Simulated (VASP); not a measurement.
## From one sheet to two: 2H-WSe2 monolayer

What are the lattice, gap and band positions of 2H-WSe2 monolayer, and what does a second sheet change?

Main program and level: VASP 6.6.1; optB86b-vdW, no spin polarisation; plane waves and PAW (W, Se), in the first sound run; inputs show where later runs differ.

## 1. The structure

The cell holds 3 atoms: 1 W and 2 Se. Its edges and angles: a = 3.320 Å, b = 3.320 Å, c = 22.000 Å, α = 90.0°, β = 90.0°, γ = 120.0°. Vacuum lies along c.

## 2. Relaxing the monolayer

The sheet's cell relaxes in its plane with the atoms, while the vacuum is kept.

File INCAR:

```
SYSTEM = WSe2
PREC = Normal
ENCUT = 350
EDIFF = 1E-06
NELM = 120
ISMEAR = 0
SIGMA = 0.03
LREAL = .FALSE.
ALGO = Normal
GGA = MK
AGGAC = 0
LUSE_VDW = .TRUE.
PARAM1 = 0.1234
PARAM2 = 1
LASPH = .TRUE.
NBANDS = 15
LORBIT = 11
LWAVE = .FALSE.
LCHARG = .FALSE.
KPAR = 4
IBRION = 2
NSW = 50
ISIF = 3
EDIFFG = -0.015
POTIM = 0.4
IDIPOL = 3
LDIPOL = .TRUE.
DIPOL = 0.5 0.5 0.5
LATTICE_CONSTRAINTS = .TRUE. .TRUE. .FALSE.
```

File POSCAR:

```
WSe2
1.0
    3.3200000000      0.0000000000      0.0000000000
   -1.6600000000      2.8752043406      0.0000000000
    0.0000000000      0.0000000000     22.0000000000
W Se
1 2
Direct
    0.3333333333      0.6666666667      0.5000000000
    0.6666666667      0.3333333333      0.4240909091
    0.6666666667      0.3333333333      0.5759090909
```

File KPOINTS:

```
Automatic mesh
0
Gamma
12 12 1
0 0 0
```

The projector-augmented-wave data sets are W and Se (PBE family, release 64).

Started as:

```console
$ mpirun -np 4 vasp_std
```

Output:

```text
[banner, memory and clock lines left out]
running    4 mpi-ranks, on    1 nodes
 distrk:  each k-point on    1 cores,    4 groups
 distr:  one band on    1 cores,    1 groups

 POSCAR found type information on POSCAR W Se
 POSCAR found :  2 types and       3 ions
|                                                                             |
|               ----> ADVICE to this user running VASP <----                  |
|                                                                             |
|     You have switched on vdW-DFT.                                           |
|     This routine was written and supplied by Jiri Klimes. We recommend      |
|     that you carefully read and cite the following publications:            |
|       J. Klimes, D.R. Bowler, A. Michelides                                 |
|          J. Phys.: Cond Matt. 22 022201 (2010)                              |
|       J. Klimes, D.R. Bowler, A. Michelides                                 |
|          Phys. Rev. B. 83, 195131 (2011)                                    |
|     and references therein.                                                 |
|                                                                             |

|                                                                             |
|               ----> ADVICE to this user running VASP <----                  |
|                                                                             |
|     You enforced a specific xc type in the INCAR file but a different       |
|     [... a line on the potential file left out ...]
|     I HOPE YOU KNOW WHAT YOU ARE DOING!                                     |
|                                                                             |

 LDA part: xc-table for (Slater+PW92), standard interpolation
 POSCAR, INCAR and KPOINTS ok, starting setup
 FFT: planning ... GRIDC
 FFT: planning ... GRID_SOFT
 FFT: planning ... GRID
 WAVECAR not read
 entering main loop
       N       E                     dE             d eps       ncg     rms          rms(c)
DAV:   1     0.110100108558E+03    0.11010E+03   -0.49817E+03   570   0.645E+02
DAV:   2    -0.583289604656E+01   -0.11593E+03   -0.10806E+03   903   0.147E+02
DAV:   3    -0.171553465155E+02   -0.11322E+02   -0.11227E+02   829   0.569E+01
DAV:   4    -0.173454636242E+02   -0.19012E+00   -0.18964E+00   676   0.895E+00
DAV:   5    -0.173494549284E+02   -0.39913E-02   -0.39881E-02   831   0.114E+00    0.218E+01
DAV:   6    -0.165233075405E+02    0.82615E+00   -0.26156E+00   862   0.112E+01    0.834E+00
DAV:   7    -0.164145747185E+02    0.10873E+00   -0.13534E+00   738   0.861E+00    0.548E+00
DAV:   8    -0.162971350873E+02    0.11744E+00   -0.18887E-01   724   0.371E+00    0.496E-01
DAV:   9    -0.162968697414E+02    0.26535E-03   -0.31634E-02   780   0.115E+00    0.243E-01
DAV:  10    -0.162955605929E+02    0.13091E-02   -0.19904E-03   794   0.314E-01    0.133E-01
DAV:  11    -0.162949496894E+02    0.61090E-03   -0.29744E-04   724   0.108E-01    0.753E-02
DAV:  12    -0.162941177353E+02    0.83195E-03   -0.31736E-04   788   0.889E-02    0.200E-02
DAV:  13    -0.162937087729E+02    0.40896E-03   -0.11622E-04   689   0.519E-02    0.323E-02
DAV:  14    -0.162934603958E+02    0.24838E-03   -0.48914E-05   668   0.423E-02    0.858E-03
DAV:  15    -0.162934363249E+02    0.24071E-04   -0.15901E-05   605   0.272E-02    0.105E-02
DAV:  16    -0.162934707860E+02   -0.34461E-04   -0.49301E-05   612   0.310E-02    0.320E-03
DAV:  17    -0.162934919710E+02   -0.21185E-04   -0.29180E-06   689   0.871E-03    0.194E-03
DAV:  18    -0.162935103908E+02   -0.18420E-04   -0.22818E-06   588   0.649E-03    0.125E-03
DAV:  19    -0.162935141139E+02   -0.37230E-05   -0.35029E-07   562   0.222E-03    0.824E-04
DAV:  20    -0.162935173539E+02   -0.32400E-05   -0.41383E-07   486   0.258E-03    0.284E-04
DAV:  21    -0.162935173706E+02   -0.16753E-07   -0.16743E-08   558   0.724E-04
   1 F= -.16293517E+02 E0= -.16293517E+02  d E =-.162935E+02
 curvature:   0.00 expect dE= 0.000E+00 dE for cont linesearch  0.000E+00
 trial: gam= 0.00000 g(F)=  0.710E-03 g(S)=  0.923E-02 ort = 0.000E+00 (trialstep = 0.100E+01)
 search vector abs. value=  0.994E-02
 bond charge predicted
       N       E                     dE             d eps       ncg     rms          rms(c)
DAV:   1    -0.163095508946E+02   -0.16034E-01   -0.43854E-01   577   0.397E+00    0.813E-01
DAV:   2    -0.163007379285E+02    0.88130E-02   -0.14493E-02   710   0.777E-01    0.566E-01
DAV:   3    -0.162979933636E+02    0.27446E-02   -0.11695E-02   710   0.688E-01    0.185E-01
DAV:   4    -0.162976696251E+02    0.32374E-03   -0.10772E-03   682   0.251E-01    0.758E-02
DAV:   5    -0.162976945306E+02   -0.24906E-04   -0.11211E-04   696   0.657E-02    0.408E-02
DAV:   6    -0.162976612389E+02    0.33292E-04   -0.84097E-05   752   0.532E-02    0.460E-03
DAV:   7    -0.162976599987E+02    0.12402E-05   -0.26986E-06   736   0.110E-02    0.273E-03
DAV:   8    -0.162976605548E+02   -0.55610E-06   -0.71883E-07   513   0.492E-03
   2 F= -.16297661E+02 E0= -.16297661E+02  d E =-.414318E-02
[...]
3 F= -.16297804E+02 E0= -.16297804E+02  d E =-.428688E-02
[...]
4 F= -.16299691E+02 E0= -.16299691E+02  d E =-.188707E-02
 trial-energy change:   -0.001887  1 .order   -0.001900   -0.002786   -0.001015
 step:   1.5705(harm=  1.5266)  dis= 0.01294  next Energy=   -16.300002 (dE=-0.220E-02)
 bond charge predicted
       N       E                     dE             d eps       ncg     rms          rms(c)
DAV:   1    -0.162999728646E+02   -0.28143E-03   -0.42380E-02   577   0.115E+00    0.861E-02
DAV:   2    -0.163000122793E+02   -0.39415E-04   -0.19058E-03   633   0.287E-01    0.816E-02
DAV:   4    -0.162999852111E+02    0.16308E-04   -0.67371E-05   640   0.447E-02    0.201E-02
DAV:   5    -0.162999843476E+02    0.86349E-06   -0.33468E-06   675   0.118E-02
   5 F= -.16299984E+02 E0= -.16299984E+02  d E =-.218010E-02
 curvature:  -0.98 expect dE=-0.405E-05 dE for cont linesearch -0.182E-05
 trial: gam= 0.00000 g(F)=  0.997E-06 g(S)=  0.315E-05 ort =-0.830E-04 (trialstep = 0.109E+01)
 search vector abs. value=  0.415E-05
 reached required accuracy - stopping structural energy minimisation
```

It took 2.3 min on 4 MPI ranks of AMD EPYC 7R43, shared host; peak memory 1.4 GiB; 9 min of CPU time.

Lines that name or quote the potential files are left out of all logs, and their timing lines are given in words.

Parts of OUTCAR (step 2):

```text
ion  position               nearest neighbor table
   1  0.333  0.667  0.500-   2 2.54   3 2.54   2 2.54   3 2.54   2 2.54   3 2.54
   2  0.667  0.333  0.424-   1 2.54   1 2.54   1 2.54
   3  0.667  0.333  0.576-   1 2.54   1 2.54   1 2.54

  LATTYP: Found a hexagonal cell.
 ALAT       =     3.3200000000
 C/A-ratio  =     6.6265060241

 Subroutine GETGRP returns: Found 12 space group operations
 (whereof 12 operations were pure point group operations)

The static configuration has the point symmetry D_3h.

 Found     19 irreducible k-points:

   k-points           NKPTS =     19   k-points in BZ     NKDIM =     19   number of bands    NBANDS=     15

   dimension x,y,z NGX =    16 NGY =   16 NGZ =  108
   dimension x,y,z NGXF=    32 NGYF=   32 NGZF=  216

   ENCUT  =  350.0 eV  25.72 Ry    5.07 a.u.   5.06  5.06 33.56*2*pi/ulx,y,z

   NELECT =      18.0000    total number of electrons

 k-points in reciprocal lattice and weights: Automatic mesh
   0.00000000  0.00000000  0.00000000       0.007
   0.08333333  0.00000000  0.00000000       0.042
   0.16666667  0.00000000  0.00000000       0.042
   0.25000000  0.00000000  0.00000000       0.042
   0.33333333  0.00000000  0.00000000       0.042
   0.41666667  0.00000000  0.00000000       0.042
   0.50000000  0.00000000  0.00000000       0.021
   0.08333333  0.08333333  0.00000000       0.042
   0.16666667  0.08333333  0.00000000       0.083
[...]
0.33333333  0.25000000  0.00000000       0.083
   0.33333333  0.33333333  0.00000000       0.014

 dipolmoment           0.000000      0.000000      0.000000 electrons x Angstroem

 average (electrostatic) potential at core
       1 -47.9431       2 -60.4478       3 -60.4478

 E-fermi :  -2.1286

 k-point     1 :       0.0000    0.0000    0.0000
  band No.  band energies     occupation
    ...
      5      -4.5457      2.00000
      6      -4.4854      2.00000
      7      -3.4229      2.00000
      8      -3.4229      2.00000
      9      -2.6817      2.00000
     10       0.7175      0.00000
     11       0.7175      0.00000
     12       0.8580      0.00000
     13       0.8580      0.00000
     14       1.6637      0.00000
    ...

 k-point     2 :       0.0833    0.0000    0.0000
  band No.  band energies     occupation
    ...
      5      -4.7023      2.00000
      6      -4.4440      2.00000
      7      -3.5987      2.00000
      8      -3.4015      2.00000
      9      -2.7045      2.00000
     10       0.3821      0.00000
     11       0.4678      0.00000
     12       0.7235      0.00000
     13       0.8921      0.00000
     14       1.9462      0.00000
    ...

 k-point     3 :       0.1667    0.0000    0.0000
  band No.  band energies     occupation
    ...
      5      -5.2005      2.00000
      6      -4.1627      2.00000
      7      -4.0102      2.00000
      8      -3.5652      2.00000
      9      -2.8574      2.00000
     10      -0.2150      0.00000
     11       0.2561      0.00000
     12       0.4189      0.00000
     13       1.2806      0.00000
     14       2.3718      0.00000
    ...

Total vdW correction in eV:      3.0681830

  Total        0.0110615      0.0110615     -0.0637401      0.0000000      0.0000000      0.0000000
  in kB        0.0858000      0.0858000     -0.4944069      0.0000000      0.0000000      0.0000000
  external PRESSURE =      -0.1076023 kB  Pullay stress =       0.0000000 kB

  energy-cutoff  :      350.00
  volume of cell :      206.56
      direct lattice vectors                 reciprocal lattice vectors
     3.292629622  0.000000000  0.000000000     0.303708620  0.175346254  0.000000000
    -1.646314811  2.851500898  0.000000000    -0.000000000  0.350692508  0.000000000
     0.000000000  0.000000000 22.000000000     0.000000000  0.000000000  0.045454545

 POSITION                                       TOTAL-FORCE (eV/Angst)
 -----------------------------------------------------------------------------------
     -0.00000      1.90100     11.00000        -0.000000     -0.000000      0.000000
      1.64631      0.95050      9.31391        -0.000000      0.000000      0.003594
      1.64631      0.95050     12.68609         0.000000     -0.000000     -0.003594
 -----------------------------------------------------------------------------------
    total drift:                                0.000003     -0.000002      0.000000

  FREE ENERGIE OF THE ION-ELECTRON SYSTEM (eV)
  ---------------------------------------------------
  free  energy   TOTEN  =       -16.2999843476 eV

  energy  without entropy=      -16.2999843476  energy(sigma->0) =      -16.29998435

Total vdW correction in eV:      3.0679658

 reached required accuracy - stopping structural energy minimisation

 vacuum level on the upper side and lower side of the slab         2.889         2.889

 total charge
# of ion       s       p       d       tot
------------------------------------------
    1        0.528   0.608   4.203   5.339
    2        1.478   2.348   0.066   3.893
    3        1.478   2.348   0.066   3.893
--------------------------------------------------
tot          3.484   5.305   4.336  13.125

[... 3 further parts left out ...]
```

This run has no spin polarisation, although W can carry a moment. The gap is read on the k-mesh alone, so it is an upper bound where the band edges lie off the mesh. The PAW data sets were made with PBE, which is usual practice but a small mismatch for other functionals. The data set W keeps the semicore shell frozen, which is cheaper and a little less accurate. The run keeps the 12 symmetry operations of its start, so it cannot find a distortion of lower symmetry.

The steps of the relaxation:

```tsv
step	energy less that of the first step (eV)	largest force (eV/Å)	pressure (GPa)	volume (Å³)
1	0.0000	0.0959	-0.24	210.00
2	-0.0041	0.2018	0.27	206.78
3	-0.0043	0.1858	0.19	207.26
4	-0.0062	0.0679	0.06	206.82
5	-0.0065	0.0036	-0.01	206.56
```

```tsv
cell as run	before	after	change
a (Å)	3.320	3.293	-0.8 %
b (Å)	3.320	3.293	-0.8 %
```

The atoms that moved most (Å, along periodic axes as changes of fractional coordinates times the final cell, across vacuum about the mean position):

```tsv
atom	dx	dy	dz	length
Se2	0.000	0.000	-0.016	0.016
Se3	0.000	0.000	0.016	0.016
```

Final coordinates:

```xyz
3
Lattice="3.2926 0.0000 0.0000 -1.6463 2.8515 0.0000 0.0000 0.0000 22.0000" Properties=species:S:1:pos:R:3
W     0.0000    1.9010   11.0000
Se    1.6463    0.9505    9.3139
Se    1.6463    0.9505   12.6861
```

This step gave:

* electronic cycles: 48
* electrons: 18
* free energy (TOTEN): -16.30 eV
* Fermi energy: -2.129 eV
* metallic: no
* dipole moment: 0, 0, 0 e·Å
* gap on the k-mesh: 1.637 eV
* least direct gap on the k-mesh: 1.637 eV

The run ended after 5 ionic steps, 0.006 eV below its first step, once forces and stress met EDIFFG = -0.015.

(Part 1 of 6 ends here.)

[Lines on the potential files, build, host, timing and source positions are cut from VASP's logs without a mark.]

[Logs are printed without paths, hosts, clocks, repeated set-up lines and the standing remarks that a program may print on its own settings, such as how far it seeks lower states.]

[Hosts, paths, dates, database ids (printed as entryN), source tags and the programs' standing remarks are cut or masked in the printed files.]

[Runs that stopped without an error message from VASP are left out.]

[In band tables of VASP the shares of atoms and orbitals are scaled to a sum of 1 inside the atoms' spheres.]
